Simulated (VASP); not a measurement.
# A VASP study of MnS (Browneite) (PBEsol + U): structure first, properties next, part 5 of 10

Wanted: the relaxed cell of MnS (Browneite) and its properties. The start is a cell from a database of measured crystal structures.

VASP 6.6.1, plane waves and PAW; the level of theory is named at each step.

Still holding for the runs below: The magnetic order is the lowest of the few collinear ones that converged above; longer or canted patterns were not tried. The cell is doubled for it, so bands and modes from the zone boundary of the chemical cell fold onto Γ and the labels are those of the larger cell.

So far, gap on the k-mesh (eV): step 2 (magnetic order: ferromagnetic) 1.12; step 3 (magnetic order: antiferromagnetic, q = (0, 0, 1/2)) 2.13; step 4 (magnetic order: antiferromagnetic, q = (1/2, 1/2, 0)) 2.64.

**8. Density, ELF and potential (PBEsol + U)**

Level of this step: PBEsol, DFT+U (Mn d 4 eV), spin-polarised from an antiferromagnetic start; plane waves and PAW (Mn_pv, S) (VASP).

A single point on the relaxed cell gives a clean self-consistent state, with density, ELF and potential written out.

File INCAR:

```
SYSTEM = MnS
PREC = Accurate
ENCUT = 400
EDIFF = 1E-06
NELM = 100
ISMEAR = 0
SIGMA = 0.05
LREAL = .FALSE.
ALGO = Normal
GGA = PS
NBANDS = 27
ISPIN = 2
MAGMOM = 4.48 -4.48 0 0
LDAU = .TRUE.
LDAUTYPE = 2
LDAUL = 2 -1
LDAUU = 4 0
LDAUJ = 0 0
LDAUPRINT = 1
LASPH = .TRUE.
LMAXMIX = 4
LORBIT = 11
LWAVE = .FALSE.
LCHARG = .TRUE.
ISIF = 2
LELF = .TRUE.
LVHAR = .TRUE.
```

File POSCAR:

```
MnS
1.0
    0.0000000000      5.6408816588      5.5124629910
    2.8204408294      2.8204408294      5.5124629910
    2.8204408294      2.8204408294      0.0000000000
Mn S
2 2
Direct
    0.0000000000      0.0000000000      0.0000000000
    0.5000000000      0.0000000000      0.0000000000
    0.0000000000      0.2500000000      0.2500000000
    0.5000000000      0.2500000000      0.2500000000
```

File KPOINTS:

```
Automatic mesh
0
Gamma
8 8 8
0 0 0
```

The projector-augmented-wave data sets are Mn_pv and S (PBE family, release 64).

On the command line:

```bash
> mpirun -np 4 vasp_std
```

The log of the run:

```text
[banner, memory and clock lines left out]
running    4 mpi-ranks, on    1 nodes
 distrk:  each k-point on    4 cores,    1 groups
 distr:  one band on    1 cores,    4 groups

 POSCAR found type information on POSCAR MnS
 POSCAR found :  2 types and       4 ions
 [... a notice as in an earlier step ...]

 LDA part: xc-table for (Slater+PW92), standard interpolation
|                                                                             |
|           W    W    AA    RRRRR   N    N  II  N    N   GGGG   !!!           |
|           W    W   A  A   R    R  NN   N  II  NN   N  G    G  !!!           |
|           W    W  A    A  R    R  N N  N  II  N N  N  G       !!!           |
|           W WW W  AAAAAA  RRRRR   N  N N  II  N  N N  G  GGG   !            |
|           WW  WW  A    A  R   R   N   NN  II  N   NN  G    G                |
|           W    W  A    A  R    R  N    N  II  N    N   GGGG   !!!           |
|                                                                             |
|     The number of bands has been changed from the values supplied in        |
|     The orbitals not found in the WAVECAR file will be initialized with     |
|     random numbers, which is usually adequate. For correlated               |
|     calculations, however, you should redo the groundstate calculation.     |
|     I found NBANDS = 27. Now, NBANDS = 28.                                  |
|                                                                             |

 POSCAR, INCAR and KPOINTS ok, starting setup
 FFT: planning ... GRIDC
 FFT: planning ... GRID_SOFT
 FFT: planning ... GRID
 WAVECAR not read
 entering main loop
       N       E                     dE             d eps       ncg     rms          rms(c)
DAV:   1     0.317983102255E+03    0.31798E+03   -0.18538E+04  9656   0.115E+03
DAV:   2    -0.289912934433E+01   -0.32088E+03   -0.30879E+03  8660   0.345E+02
DAV:   3    -0.265197295414E+02   -0.23621E+02   -0.23372E+02  9808   0.990E+01
DAV:   4    -0.270932728129E+02   -0.57354E+00   -0.57236E+00  9896   0.159E+01
DAV:   5    -0.271038124295E+02   -0.10540E-01   -0.10538E-01  9984   0.242E+00    0.141E+01
DAV:   6    -0.265714868209E+02    0.53233E+00   -0.19793E+01  8800   0.448E+01    0.160E+01
DAV:   7    -0.273703873071E+02   -0.79890E+00   -0.32285E+00  8956   0.127E+01    0.912E+00
DAV:   8    -0.273534921569E+02    0.16895E-01   -0.26054E-01  9740   0.476E+00    0.491E+00
DAV:   9    -0.273506861925E+02    0.28060E-02   -0.50542E-02  9212   0.208E+00    0.542E-01
DAV:  10    -0.273551347694E+02   -0.44486E-02   -0.12225E-02 10292   0.164E+00    0.346E-01
DAV:  11    -0.273553938874E+02   -0.25912E-03   -0.20114E-03  9864   0.264E-01    0.206E-01
DAV:  12    -0.273555460686E+02   -0.15218E-03   -0.23807E-04  9256   0.984E-02    0.754E-02
DAV:  13    -0.273555779508E+02   -0.31882E-04   -0.21237E-05  9776   0.412E-02    0.255E-02
DAV:  14    -0.273555792716E+02   -0.13209E-05   -0.97762E-06 10088   0.199E-02    0.126E-02
DAV:  15    -0.273555816125E+02   -0.23409E-05   -0.90751E-06 10932   0.267E-02    0.612E-03
DAV:  16    -0.273555818201E+02   -0.20761E-06   -0.14510E-06  5952   0.840E-03
   1 F= -.27355582E+02 E0= -.27355582E+02  d E =-.231802E-24  mag=    -0.0000
```

Run time: 2.8 min. Hardware: 4 MPI ranks of AMD EPYC 7R43, shared host; peak memory 0.79 GiB; 11 min of CPU time.

OUTCAR, selected parts (step 8):

```text
   k-points           NKPTS =     75   k-points in BZ     NKDIM =     75   number of bands    NBANDS=     28

   ENCUT  =  400.0 eV  29.40 Ry    5.42 a.u.  12.86 11.10  6.50*2*pi/ulx,y,z

   NELECT =      38.0000    total number of electrons

atom =   1  type =  1  l = 2

 onsite density matrix

spin component  1

  0.9305 -0.0000 -0.0000  0.0000 -0.0000
 -0.0000  0.9336  0.0000 -0.0000 -0.0000
 -0.0000  0.0000  0.9311 -0.0000  0.0000
  0.0000 -0.0000 -0.0000  0.9336 -0.0000
 -0.0000 -0.0000  0.0000 -0.0000  0.9300

spin component  2

  0.0751 -0.0000  0.0000  0.0000 -0.0000
 -0.0000  0.0665  0.0000 -0.0000 -0.0000
  0.0000  0.0000  0.0202 -0.0000  0.0000
  0.0000 -0.0000 -0.0000  0.0665 -0.0000
 -0.0000 -0.0000  0.0000 -0.0000  0.0232

 occupancies and eigenvectors

  o =  0.0202  v =  0.0000  0.0000  0.0000  0.0000  0.0000  0.0000  0.0000 -1.0000 -0.0000  0.0000      0.0000  0.0000  0.0000  0.0000  0.0000  0.0000  0.0000  0.0000  0.0000  0.0000
  o =  0.0232  v =  0.0000  0.0000  0.0000  0.0000  0.0000  0.0000  0.0000 -0.0000  0.0000 -1.0000      0.0000  0.0000  0.0000  0.0000  0.0000  0.0000  0.0000  0.0000  0.0000  0.0000
  o =  0.0665  v =  0.0000  0.0000  0.0000  0.0000  0.0000  0.0000 -0.0062  0.0000 -1.0000  0.0000      0.0000  0.0000  0.0000  0.0000  0.0000  0.0000  0.0000  0.0000  0.0000  0.0000
  o =  0.0665  v =  0.0000  0.0000  0.0000  0.0000  0.0000  0.0000  1.0000  0.0000 -0.0062 -0.0000      0.0000  0.0000  0.0000  0.0000  0.0000  0.0000  0.0000  0.0000  0.0000  0.0000
  o =  0.0751  v =  0.0000  0.0000  0.0000  0.0000  0.0000  1.0000  0.0000  0.0000  0.0000  0.0000      0.0000  0.0000  0.0000  0.0000  0.0000  0.0000  0.0000  0.0000  0.0000  0.0000
  o =  0.9300  v =  0.0000 -0.0000 -0.0000 -0.0000  1.0000  0.0000  0.0000  0.0000  0.0000  0.0000      0.0000  0.0000  0.0000  0.0000  0.0000  0.0000  0.0000  0.0000  0.0000  0.0000
  o =  0.9305  v =  1.0000  0.0000  0.0000  0.0000  0.0000  0.0000  0.0000  0.0000  0.0000  0.0000      0.0000  0.0000  0.0000  0.0000  0.0000  0.0000  0.0000  0.0000  0.0000  0.0000
  o =  0.9311  v =  0.0000  0.0000 -1.0000 -0.0000 -0.0000  0.0000  0.0000  0.0000  0.0000  0.0000      0.0000  0.0000  0.0000  0.0000  0.0000  0.0000  0.0000  0.0000  0.0000  0.0000
  o =  0.9336  v =  0.0000 -0.8507 -0.0000  0.5256 -0.0000  0.0000  0.0000  0.0000  0.0000  0.0000      0.0000  0.0000  0.0000  0.0000  0.0000  0.0000  0.0000  0.0000  0.0000  0.0000
  o =  0.9336  v =  0.0000  0.5256 -0.0000  0.8507  0.0000  0.0000  0.0000  0.0000  0.0000  0.0000      0.0000  0.0000  0.0000  0.0000  0.0000  0.0000  0.0000  0.0000  0.0000  0.0000

atom =   2  type =  1  l = 2

 onsite density matrix

spin component  1

  0.0751 -0.0000  0.0000  0.0000 -0.0000
 -0.0000  0.0665  0.0000 -0.0000 -0.0000
  0.0000  0.0000  0.0202 -0.0000 -0.0000
  0.0000 -0.0000 -0.0000  0.0665 -0.0000
 -0.0000 -0.0000 -0.0000 -0.0000  0.0232

spin component  2

  0.9305 -0.0000 -0.0000  0.0000  0.0000
 -0.0000  0.9336  0.0000 -0.0000 -0.0000
 -0.0000  0.0000  0.9311 -0.0000 -0.0000
  0.0000 -0.0000 -0.0000  0.9336 -0.0000
  0.0000 -0.0000 -0.0000 -0.0000  0.9300

 occupancies and eigenvectors

  o =  0.0202  v =  0.0000  0.0000  1.0000  0.0000  0.0000  0.0000  0.0000  0.0000  0.0000  0.0000      0.0000  0.0000  0.0000  0.0000  0.0000  0.0000  0.0000  0.0000  0.0000  0.0000
  o =  0.0232  v =  0.0000 -0.0000 -0.0000 -0.0000  1.0000  0.0000  0.0000  0.0000  0.0000  0.0000      0.0000  0.0000  0.0000  0.0000  0.0000  0.0000  0.0000  0.0000  0.0000  0.0000
  o =  0.0665  v =  0.0000  0.9994 -0.0000 -0.0335  0.0000  0.0000  0.0000  0.0000  0.0000  0.0000      0.0000  0.0000  0.0000  0.0000  0.0000  0.0000  0.0000  0.0000  0.0000  0.0000
  o =  0.0665  v =  0.0000  0.0335  0.0000  0.9994  0.0000  0.0000  0.0000  0.0000  0.0000  0.0000      0.0000  0.0000  0.0000  0.0000  0.0000  0.0000  0.0000  0.0000  0.0000  0.0000
  o =  0.0751  v =  1.0000  0.0000  0.0000  0.0000  0.0000  0.0000  0.0000  0.0000  0.0000  0.0000      0.0000  0.0000  0.0000  0.0000  0.0000  0.0000  0.0000  0.0000  0.0000  0.0000
  o =  0.9300  v =  0.0000  0.0000  0.0000  0.0000  0.0000  0.0000  0.0000  0.0000  0.0000  1.0000      0.0000  0.0000  0.0000  0.0000  0.0000  0.0000  0.0000  0.0000  0.0000  0.0000
  o =  0.9305  v =  0.0000  0.0000  0.0000  0.0000  0.0000  1.0000  0.0000  0.0000  0.0000  0.0000      0.0000  0.0000  0.0000  0.0000  0.0000  0.0000  0.0000  0.0000  0.0000  0.0000
  o =  0.9311  v =  0.0000  0.0000  0.0000  0.0000  0.0000  0.0000 -0.0000  1.0000  0.0000 -0.0000      0.0000  0.0000  0.0000  0.0000  0.0000  0.0000  0.0000  0.0000  0.0000  0.0000
  o =  0.9336  v =  0.0000  0.0000  0.0000  0.0000  0.0000  0.0000 -0.1205 -0.0000  0.9927 -0.0000      0.0000  0.0000  0.0000  0.0000  0.0000  0.0000  0.0000  0.0000  0.0000  0.0000
  o =  0.9336  v =  0.0000  0.0000  0.0000  0.0000  0.0000  0.0000 -0.9927 -0.0000 -0.1205  0.0000      0.0000  0.0000  0.0000  0.0000  0.0000  0.0000  0.0000  0.0000  0.0000  0.0000

 E-fermi :   3.3829

 spin component 1
 k-point     1 :       0.0000    0.0000    0.0000
  band No.  band energies     occupation
    ...
     15       1.1071      1.00000
     16       1.1071      1.00000
     17       2.7096      1.00000
     18       3.0374      1.00000
     19       3.0374      1.00000
     20       5.7048      0.00000
     21       6.2657      0.00000
     22       6.5211      0.00000
     23       7.1047      0.00000
     24       8.1562      0.00000
    ...

 k-point     2 :       0.1250    0.0000    0.0000
  band No.  band energies     occupation
    ...
     15       0.8905      1.00000
     16       1.2095      1.00000
     17       2.5154      1.00000
     18       2.7439      1.00000
     19       3.0094      1.00000
     20       6.0643      0.00000
     21       6.5054      0.00000
     22       6.6182      0.00000
     23       7.0945      0.00000
     24       8.0624      0.00000
    ...

  Total       -0.0106329     -0.0106329     -0.0169771      0.0000000     -0.0000000      0.0000000
  in kB       -0.1942456     -0.1942456     -0.3101447      0.0000000     -0.0000000      0.0000000
  external PRESSURE =      -0.2328786 kB  Pullay stress =       0.0000000 kB

 POSITION                                       TOTAL-FORCE (eV/Angst)
 -----------------------------------------------------------------------------------
      0.00000      0.00000      0.00000         0.000000      0.000000      0.000000
      0.00000      2.82044      2.75623         0.000000      0.000000      0.000000
      1.41022      1.41022      1.37812         0.000000     -0.000000     -0.000000
      1.41022      4.23066      4.13435        -0.000000     -0.000000     -0.000000
 -----------------------------------------------------------------------------------
    total drift:                               -0.000008     -0.000012      0.000003

  FREE ENERGIE OF THE ION-ELECTRON SYSTEM (eV)
  ---------------------------------------------------
  free  energy   TOTEN  =       -27.3555818201 eV

  energy  without entropy=      -27.3555818201  energy(sigma->0) =      -27.35558182

 magnetization (x)
# of ion       s       p       d       tot
------------------------------------------
    1        0.032   0.046   4.397   4.475
    2       -0.032  -0.046  -4.397  -4.475
    3        0.000   0.000   0.000   0.000
    4        0.000   0.000   0.000   0.000
--------------------------------------------------
tot         -0.000   0.000   0.000  -0.000

[... 2 parts as in an earlier step ...]

[... 13 further parts left out ...]
```

With spin, VASP writes an ELF for each channel.

Numbers from this step:

```yaml
bands: 28
fermi_energy: 3.383 eV
pressure: -0.02329 GPa
least_direct_gap_on_the_k_mesh: 2.667 eV
```

Valence electrons inside each PAW sphere by angular momentum. Sphere charges, by row:

```tsv
atom	s (e)	p (e)	d (e)	tot (e)
Mn1	0.266	6.218	4.891	11.38
Mn2	0.266	6.218	4.891	11.38
S3	1.306	2.454	0	3.761
S4	1.306	2.454	0	3.761
```

Spin density in the bc plane at fractional x = 0.000, with atoms of Mn and S within 0.2 Å of it.

Ten even steps from '0' (0.0 e/Å³) to '9' (6.2 e/Å³), each cell a mean:
```
8610000000000000003
2310000000000000000
0000000000000000000
0000000000000000000
0000000000000000000
0000000000000000000
0000000000000000000
0000000000000000000
0000000000000000011
4000000000000000036
9400000000000000028
```
Columns run along b (6.8 Å), rows up along c (4.0 Å). Atoms in or near the plane, at fractional coordinates: Mn at (0.00, 0.00), S at (0.25, 0.25).

ELF of up spins in the bc plane at fractional x = 0.000, with atoms of Mn and S within 0.2 Å of it. It is the smooth field of the valence electrons, not physical close to the nuclei.

Ten even steps from '_' (0.01) to '@' (0.88), each cell a mean:
```
__..::..==##%%%%%%**==..________..::::
::::::....--++****==::..__________..::
..::::..__....::::::..______________..
--------::..______________________..::
**%%%%%%##++::____________________..--
##@@@@@@@@@@##--__________________..--
**@@@@%%%%%%%%**::__________________..
::##@@%%==++%%%%**::____________......
::--%%@@**--##@@%%==..__________::--::
::::==%%@@##%%@@@@**::__________::::..
__::::==%%@@@@@@@@##--..________..::__
```
Columns run along b (6.8 Å), rows up along c (4.0 Å). Atoms in or near the plane, at fractional coordinates: Mn at (0.00, 0.00), S at (0.25, 0.25).

Valence density in the bc plane at fractional x = 0.000, with atoms of Mn and S within 0.2 Å of it. It is the smooth field of the valence electrons, not physical close to the nuclei.

Ten steps, logarithmic in the rise over the least value, from '0' (0 e/Å³) to '9' (15 e/Å³), each cell a mean:
```
9962122221000000148
7762111111000000014
3432100000000000001
1222100000000000000
1233210000000000000
1344431000000000000
1344443100000000111
1244234310000001222
4234314421000001366
8533444431000001479
9842334331000001379
```
Columns run along b (6.8 Å), rows up along c (4.0 Å). Atoms in or near the plane, at fractional coordinates: Mn at (0.00, 0.00), S at (0.25, 0.25).

In this run the pressure is -0.02 GPa, small enough to go on.

[end of part 5 of 10]

[Lines on the potential files, build, host, timing and source positions are cut from VASP's logs without a mark.]

[Logs are printed without paths, hosts, clocks, repeated set-up lines and the standing remarks that a program may print on its own settings, such as how far it seeks lower states.]

[Hosts, paths, dates, database ids (printed as entryN), source tags and the programs' standing remarks are cut or masked in the printed files.]

[A measured line is paired with the nearest computed mode of its activity, which favours agreement.]

[In band tables of VASP the shares of atoms and orbitals are scaled to a sum of 1 inside the atoms' spheres.]
